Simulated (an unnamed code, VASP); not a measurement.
# Hf16Pt21O31 (o-HfO2(111) on Pt(111), periodic, layer 11.0 A thick, 1 interface O taken out) in two plane-wave programs

Wanted: the spread between two codes on one cell, functional and k mesh. The structure shown is the start of the unnamed-code relaxation below; VASP solves that cell, so the two are compared at the walk's first step.

Program: the unnamed code. Level of theory: plane waves, with VASP 6.6.1 beside it; PBE. Results are calculated unless marked as measured.

## (1) Set-up

The cell holds 68 atoms: 21 Pt, 31 O and 16 Hf. Cell: a = 7.427 Å, b = 7.427 Å, c = 18.989 Å, α = 90.0°, β = 90.0°, γ = 60.0°. It derives from HfO2. O-HfO2(111) slab, 4 repeats (11.0 A between outer planes), strained in the plane by up to 3.7 % to a cell of 48 A^2 of Pt(111) (3 repeats); periodic, two interfaces; starting gap 1.9 A. Of 4 lateral registries the lowest after a short relaxation was kept. Relaxed with the MACE-MP-0b2 potential, the cell's length along the normal too. Then 1 of the 8 O of o-HfO2 next to Pt, drawn at random, were taken out, and the atoms relaxed again. Lattice constants are starting values near those of PBE. The structure's axis is c.

## (2) the unnamed code: relaxation, PBE

The unnamed code runs on its default PAW (the set named soft_2) files.

The two programs are compared at the cell with which this relaxation starts, whose forces are those of its first step.

File input.yaml:

```yaml
crystal:
  lattice:
    - [7.42719, 0.0, 0.0]
    - [3.71359, 6.43214, 0.0]
    - [0.0, 0.0, 18.98928]
  atoms:
    - { symbol: Pt, position: [0.69348, 0.39682, 0.99442] }
    - { symbol: Pt, position: [0.95015, 0.35768, 0.12022] }
    - { symbol: Pt, position: [0.77457, 0.61522, 0.24023] }
    - { symbol: Pt, position: [0.39645, 0.27602, 0.99017] }
    - { symbol: Pt, position: [0.64852, 0.24245, 0.12596] }
    - { symbol: Pt, position: [0.48764, 0.47423, 0.2478] }
    - { symbol: Pt, position: [0.1144, 0.1251, 0.98981] }
    - { symbol: Pt, position: [0.37437, 0.09248, 0.11076] }
    - { symbol: Pt, position: [0.19699, 0.32692, 0.2465] }
    - { symbol: Pt, position: [0.84186, 0.97842, 0.98646] }
    - { symbol: Pt, position: [0.08949, 0.93717, 0.11819] }
    - { symbol: Pt, position: [0.92297, 0.17846, 0.24028] }
    - { symbol: Pt, position: [0.55645, 0.84261, 0.9881] }
    - { symbol: Pt, position: [0.79265, 0.82083, 0.11656] }
    - { symbol: Pt, position: [0.62268, 0.04264, 0.24174] }
    - { symbol: Pt, position: [0.27461, 0.70625, 0.99689] }
    - { symbol: Pt, position: [0.52845, 0.65785, 0.11741] }
    - { symbol: Pt, position: [0.34989, 0.89547, 0.23719] }
    - { symbol: Pt, position: [0.96531, 0.55177, 3.0e-05] }
    - { symbol: Pt, position: [0.22647, 0.5118, 0.11423] }
    - { symbol: Pt, position: [0.0669, 0.7443, 0.23857] }
    - { symbol: O, position: [0.63011, 0.02041, 0.35203] }
    - { symbol: O, position: [0.9495, 0.13109, 0.34885] }
    - { symbol: O, position: [0.4432, 0.59509, 0.36227] }
    - { symbol: Hf, position: [0.6404, 0.26941, 0.40059] }
    - { symbol: Hf, position: [0.61591, 0.76094, 0.37913] }
    - { symbol: Hf, position: [0.11872, 0.81325, 0.38734] }
    - { symbol: O, position: [0.9706, 0.63613, 0.38804] }
    - { symbol: Hf, position: [0.09389, 0.31127, 0.39067] }
    - { symbol: O, position: [0.29522, 0.97703, 0.41639] }
    - { symbol: O, position: [0.78154, 0.45259, 0.42434] }
    - { symbol: O, position: [0.35301, 0.32153, 0.4303] }
    - { symbol: O, position: [0.86873, 0.00819, 0.45354] }
    - { symbol: O, position: [0.24432, 0.70921, 0.48736] }
    - { symbol: O, position: [0.63446, 0.80349, 0.48871] }
    - { symbol: O, position: [0.08912, 0.30072, 0.50523] }
    - { symbol: Hf, position: [0.29268, 0.95432, 0.53162] }
    - { symbol: Hf, position: [0.27949, 0.44001, 0.53506] }
    - { symbol: Hf, position: [0.77285, 0.50402, 0.54115] }
    - { symbol: O, position: [0.61457, 0.33036, 0.52293] }
    - { symbol: Hf, position: [0.76319, 0.98387, 0.54972] }
    - { symbol: O, position: [0.95041, 0.66918, 0.57414] }
    - { symbol: O, position: [0.43855, 0.11925, 0.57658] }
    - { symbol: O, position: [0.02898, 0.01579, 0.58575] }
    - { symbol: O, position: [0.49438, 0.70274, 0.59669] }
    - { symbol: O, position: [0.90357, 0.39903, 0.64102] }
    - { symbol: O, position: [0.30347, 0.47094, 0.64516] }
    - { symbol: O, position: [0.75058, 0.00852, 0.66022] }
    - { symbol: Hf, position: [0.96516, 0.63556, 0.68672] }
    - { symbol: Hf, position: [0.95248, 0.12768, 0.69011] }
    - { symbol: Hf, position: [0.43946, 0.17851, 0.69703] }
    - { symbol: O, position: [0.27655, 0.02168, 0.69492] }
    - { symbol: Hf, position: [0.41857, 0.68165, 0.69823] }
    - { symbol: O, position: [0.62094, 0.36869, 0.72709] }
    - { symbol: O, position: [0.10718, 0.80443, 0.7225] }
    - { symbol: O, position: [0.67395, 0.73326, 0.73158] }
    - { symbol: O, position: [0.14705, 0.39586, 0.75688] }
    - { symbol: O, position: [0.59564, 0.08874, 0.79426] }
    - { symbol: O, position: [0.94533, 0.13323, 0.81034] }
    - { symbol: O, position: [0.41632, 0.66735, 0.8156] }
    - { symbol: Hf, position: [0.62164, 0.34242, 0.83507] }
    - { symbol: Hf, position: [0.63076, 0.81625, 0.83641] }
    - { symbol: Hf, position: [0.12871, 0.86347, 0.8615] }
    - { symbol: Hf, position: [0.10694, 0.34495, 0.86065] }
    - { symbol: O, position: [0.30724, 0.03242, 0.85176] }
    - { symbol: O, position: [0.78796, 0.49584, 0.85531] }
    - { symbol: O, position: [0.3502, 0.38649, 0.88315] }
    - { symbol: O, position: [0.95065, 0.72982, 0.84548] }
kpoints:
  mp_grid: { grid: [3, 3, 1] }
hamiltonian:
  xc: pbe
scf:
  occupations: { method: fermi_dirac, width: 0.1 }
output:
  forces: true
relax:
  f_tol: 0.04
  max_steps: 150
  cell: { fix: [a, b, alpha, beta, gamma] }
```

Launch:

```console
$ dft run input.yaml --threads 5 --pin off --max-ram 81920MiB --backend cuda --events-out ev --progress --plain --runs-dir out
```

Numbers of over 12 decimals in the logs are rounded to 6 here.

Log:

```text
Engine: dft, x86_64-unknown-linux-gnu
Pseudopotentials: kind: paw
Pseudopotential: Pt, paw, valence charge 18, recommended cutoff 420 eV (normal), Pt.paw
Pseudopotential: O, paw, valence charge 6, recommended cutoff 420 eV (normal), O.paw
Pseudopotential: Hf, paw, valence charge 26, recommended cutoff 420 eV (normal), Hf.paw
Functional definition: PBE
  parameter kappa = 0.804
  parameter beta = 0.066725
  exchange = pbe_x(kappa = kappa, mu = beta*pi^2/3)
  correlation = pbe_c(beta = beta)
device memory: the entry about to start is reckoned to put 20.8 GiB on a device that reports 42.8 GiB free
GPU FFT provider: cuFFT
GPU libraries: cuBLAS 13.8.2, cuFFT 12.4.0, cuSOLVER 12.3.4
Crystal: 68 atoms, lattice volume = 907.170 Å³
Basis set: ecut = 420 eV, 17811 PW (Γ), exchange–correlation on 100×100×256 points (8 copies of the dense FFT grid, shifted against one another)
Bands: 588, of which v1, the nominal top of the filled ones, is band 490 counted from 1 (489 counted from 0)
Symmetry: 1 space group operations
Space group: P1 (ITA 1), of the structure as read, at distance tolerance 9.7e-5 Å
k-points: 5 of 9 (time reversal used)
Non-local potential: Pt, projectors of the file, l = 0: 3, l = 1: 2, l = 2: 2, l = 3: 1
Non-local potential: O, projectors of the file, l = 0: 2, l = 1: 2, l = 2: 1
Non-local potential: Hf, projectors of the file, l = 0: 3, l = 1: 2, l = 2: 2, l = 3: 3
PAW form: soft (Blöchl's): semilocal exchange-correlation on the pseudo side does not see the compensation charge
PAW one-centre angular grid: Pt, 590 points (default); XC on 64 Gauss nodes
PAW one-centre angular grid: O, 110 points (default); XC on 64 Gauss nodes
PAW one-centre angular grid: Hf, 590 points (default); XC on 64 Gauss nodes
Initial density: superposition of atomic densities (neutral atoms: chi_scale 0, normalization atom), corrected by the library's trained network
Initial wavefunctions: pseudopotential atomic-orbital guess
GPU buffer pool allocated for 320000 grid points (all kernels)
GPU transforms: local potential and band sums: pruned to the plane-wave sphere, on 50×50×125
Functional: x = pbe(κ = 0.804, μ = 0.219515), c = pbe(β = 0.066725)
SCF iter   1: F=—  HF=-532189.821385 eV  |F-HF|=—  |Δ(HF+E_count)|=         —  Δρ=8.83e-3  dr2=7.36e0  ethr=1.77e-3  ⟨swp⟩=5.0  Hψ=9108  notcnv=0  defer=233
preconditioner: auto → LDOS  [metal: Δε(μ)=0.046 eV  Ē_g=14.898 eV  σ=0.100 eV  W_gap=0.11  n_scr=310 (ndim 8)  ℏωp=34.4 eV  f_vac=0.023  D(μ)=30.44/eV (n_scr^D=212)  β→1.0]
SCF iter   2: F=—  HF=-532190.020462 eV  |F-HF|=—  |Δ(HF+E_count)|=   1.99e-1  Δρ=1.21e-2  dr2=5.54e0  ethr=7.51e-4  ⟨swp⟩=2.6  Hψ=3990  notcnv=0  defer=268
SCF iter   3: F=—  HF=-532189.228961 eV  |F-HF|=—  |Δ(HF+E_count)|=   7.92e-1  Δρ=4.37e-3  dr2=4.64e-1  ethr=5.66e-4  ⟨swp⟩=2.0  Hψ=3441  notcnv=0  defer=370
SCF iter   4: F=—  HF=-532189.171670 eV  |F-HF|=—  |Δ(HF+E_count)|=   5.73e-2  Δρ=2.68e-3  dr2=1.28e-1  ethr=4.74e-5  ⟨swp⟩=3.4  Hψ=5163  notcnv=0  defer=370
SCF iter   5: F=—  HF=-532189.149295 eV  |F-HF|=—  |Δ(HF+E_count)|=   2.24e-2  Δρ=8.83e-4  dr2=1.27e-2  ethr=1.30e-5  ⟨swp⟩=2.0  Hψ=4542  notcnv=0  defer=345
SCF iter   6: F=—  HF=-532189.154705 eV  |F-HF|=—  |Δ(HF+E_count)|=   5.41e-3  Δρ=5.44e-4  dr2=4.52e-3  ethr=1.30e-6  ⟨swp⟩=2.0  Hψ=4091  notcnv=0  defer=345
SCF iter   7: F=—  HF=-532189.149688 eV  |F-HF|=—  |Δ(HF+E_count)|=   5.02e-3  Δρ=2.37e-4  dr2=1.17e-3  ethr=4.61e-7  ⟨swp⟩=2.0  Hψ=4036  notcnv=0  defer=345
SCF iter   8: F=—  HF=-532189.146940 eV  |F-HF|=—  |Δ(HF+E_count)|=   2.75e-3  Δρ=1.35e-4  dr2=3.00e-4  ethr=1.20e-7  ⟨swp⟩=2.0  Hψ=4004  notcnv=0  defer=345
SCF iter   9: F=—  HF=-532189.146805 eV  |F-HF|=—  |Δ(HF+E_count)|=   1.34e-4  Δρ=6.37e-5  dr2=5.58e-5  ethr=3.06e-8  ⟨swp⟩=2.0  Hψ=4025  notcnv=0  defer=345
SCF iter  10: F=—  HF=-532189.152381 eV  |F-HF|=—  |Δ(HF+E_count)|=   5.58e-3  Δρ=3.12e-5  dr2=1.22e-5  ethr=5.70e-9  ⟨swp⟩=2.0  Hψ=4676  notcnv=0  defer=345
SCF iter  11: F=—  HF=-532189.152381 eV  |F-HF|=—  |Δ(HF+E_count)|=   3.41e-7  Δρ=1.71e-5  dr2=4.02e-6  ethr=1.24e-9  ⟨swp⟩=2.0  Hψ=4103  notcnv=0  defer=345
SCF iter  12: F=—  HF=-532189.152381 eV  |F-HF|=—  |Δ(HF+E_count)|=   1.18e-7  Δρ=8.87e-6  dr2=1.22e-6  ethr=4.10e-10  ⟨swp⟩=2.0  Hψ=4077  notcnv=0  defer=345
SCF iter  13: F=—  HF=-532189.152381 eV  |F-HF|=—  |Δ(HF+E_count)|=   3.91e-8  Δρ=4.51e-6  dr2=3.33e-7  ethr=1.25e-10  ⟨swp⟩=2.0  Hψ=3897  notcnv=0  defer=345
SCF iter  14: F=-532189.152381 eV  HF=-532189.152381 eV  |F-HF|=6.93e-8  |Δ(HF+E_count)|=   2.32e-8  Δρ=2.24e-6  dr2=7.90e-8  ethr=1.02e-11  ⟨swp⟩=3.0  Hψ=7733  notcnv=0
SCF 1 converged in 14 iterations: F = -532189.152381 eV  dr2 = 7.90e-8
  greatest PAW one-centre occupation: 1.000 electrons in one spin orbital (limit 2), on the Pt atom at site 11 (counted from 0), in its partial waves of l = 0
[...]
--- Relaxed structure (10 steps of the walk, 9 accepted, 1 SCFs on fresh bases) ---
  F+E_penalty+E_count = -532190.25821417 eV   max|allowed force component| = 2.138e-2 eV/Å   (the final SCF, on the basis selected at the relaxed cell)
  cell:  # Å, volume = 906.3196 Å³
    - [7.42719, 0, 0]
    - [3.71359, 6.43214, 0]
    - [0, 0, 18.971486]
  atoms:
    - { symbol: Pt, position: [0.713834, 0.465618, 0.991069] }
    - { symbol: Pt, position: [0.959654, 0.395220, 0.117405] }
    - { symbol: Pt, position: [0.765466, 0.621992, 0.241872] }
    - { symbol: Pt, position: [0.430337, 0.315938, 0.995065] }
    - { symbol: Pt, position: [0.670420, 0.255022, 0.116091] }
    - { symbol: Pt, position: [0.463074, 0.495106, 0.246366] }
    - { symbol: Pt, position: [0.147093, 0.167058, 0.996781] }
    - { symbol: Pt, position: [0.383879, 0.114090, 0.117654] }
    - { symbol: Pt, position: [0.188685, 0.341415, 0.248634] }
    - { symbol: Pt, position: [0.860556, 1.031660, 0.981199] }
    - { symbol: Pt, position: [0.094301, 0.964813, 0.114553] }
    - { symbol: Pt, position: [0.911309, 0.197577, 0.235919] }
    - { symbol: Pt, position: [0.578680, 0.886337, 0.990121] }
    - { symbol: Pt, position: [0.807030, 0.830813, 0.115952] }
    - { symbol: Pt, position: [0.618494, 0.052509, 0.238263] }
    - { symbol: Pt, position: [0.282466, 0.750330, 0.991784] }
    - { symbol: Pt, position: [0.532076, 0.679823, 0.114548] }
    - { symbol: Pt, position: [0.340651, 0.910981, 0.236280] }
    - { symbol: Pt, position: [1.001396, 0.604611, -0.00167718] }
    - { symbol: Pt, position: [0.248780, 0.536834, 0.119470] }
    - { symbol: Pt, position: [0.048542, 0.767439, 0.237539] }
    - { symbol: O, position: [0.643003, 0.00806011, 0.347042] }
    - { symbol: O, position: [0.948455, 0.133457, 0.344493] }
    - { symbol: O, position: [0.440310, 0.586427, 0.357259] }
    - { symbol: Hf, position: [0.635593, 0.265896, 0.394047] }
    - { symbol: Hf, position: [0.617937, 0.755805, 0.379404] }
    - { symbol: Hf, position: [0.108385, 0.811472, 0.384320] }
    - { symbol: O, position: [0.974488, 0.626478, 0.393128] }
    - { symbol: Hf, position: [0.093518, 0.305823, 0.388987] }
    - { symbol: O, position: [0.292291, 0.969845, 0.415574] }
    - { symbol: O, position: [0.776258, 0.444243, 0.426454] }
    - { symbol: O, position: [0.361771, 0.303218, 0.431283] }
    - { symbol: O, position: [0.865721, 0.00901413, 0.453492] }
    - { symbol: O, position: [0.251933, 0.695619, 0.486891] }
    - { symbol: O, position: [0.631905, 0.798350, 0.489639] }
    - { symbol: O, position: [0.090674, 0.288863, 0.507612] }
    - { symbol: Hf, position: [0.289308, 0.946023, 0.528895] }
    - { symbol: Hf, position: [0.277383, 0.433242, 0.533900] }
    - { symbol: Hf, position: [0.769974, 0.493189, 0.539963] }
    - { symbol: O, position: [0.613979, 0.318720, 0.531483] }
    - { symbol: Hf, position: [0.759961, 0.975836, 0.548100] }
    - { symbol: O, position: [0.946906, 0.655821, 0.574390] }
    - { symbol: O, position: [0.438164, 0.106017, 0.578456] }
    - { symbol: O, position: [0.029396, -0.00274184, 0.586013] }
    - { symbol: O, position: [0.494916, 0.696244, 0.597064] }
    - { symbol: O, position: [0.899249, 0.384542, 0.641985] }
    - { symbol: O, position: [0.295950, 0.462016, 0.644273] }
    - { symbol: O, position: [0.754687, -0.018328, 0.662446] }
    - { symbol: Hf, position: [0.955317, 0.625110, 0.687089] }
    - { symbol: Hf, position: [0.947437, 0.113232, 0.690253] }
    - { symbol: Hf, position: [0.433859, 0.164837, 0.695103] }
    - { symbol: O, position: [0.277227, 0.000867364, 0.696392] }
    - { symbol: Hf, position: [0.420113, 0.662568, 0.697340] }
    - { symbol: O, position: [0.611642, 0.347267, 0.725525] }
    - { symbol: O, position: [0.109863, 0.780247, 0.728657] }
    - { symbol: O, position: [0.678695, 0.697769, 0.735975] }
    - { symbol: O, position: [0.147794, 0.374869, 0.753912] }
    - { symbol: O, position: [0.574452, 0.071790, 0.795503] }
    - { symbol: O, position: [0.931143, 0.121376, 0.803767] }
    - { symbol: O, position: [0.421193, 0.650607, 0.815759] }
    - { symbol: Hf, position: [0.616357, 0.319254, 0.835481] }
    - { symbol: Hf, position: [0.604425, 0.805800, 0.842524] }
    - { symbol: Hf, position: [0.116098, 0.841444, 0.851150] }
    - { symbol: Hf, position: [0.099735, 0.343852, 0.857767] }
    - { symbol: O, position: [0.282823, 0.023570, 0.858572] }
    - { symbol: O, position: [0.776548, 0.468167, 0.875065] }
    - { symbol: O, position: [0.347431, 0.378854, 0.886247] }
    - { symbol: O, position: [0.937492, 0.701351, 0.847381] }
```

It took 26 s on 1 × NVIDIA H100 80GB HBM3 with 5 threads of AMD EPYC 7R13 (Zen 3), shared host; peak memory 1.4 GiB.

(Continued in part 2 of 2.)

[Lines on the potential files, build, host, timing and source positions are cut from VASP's logs without a mark.]

[Logs are printed without paths, hosts, clocks, repeated set-up lines and the standing remarks that a program may print on its own settings, such as how far it seeks lower states.]

[Hosts, paths, dates, database ids (printed as entryN), source tags and the programs' standing remarks are cut or masked in the printed files.]

[VASP runs that did not converge can be left out without a line of their own.]
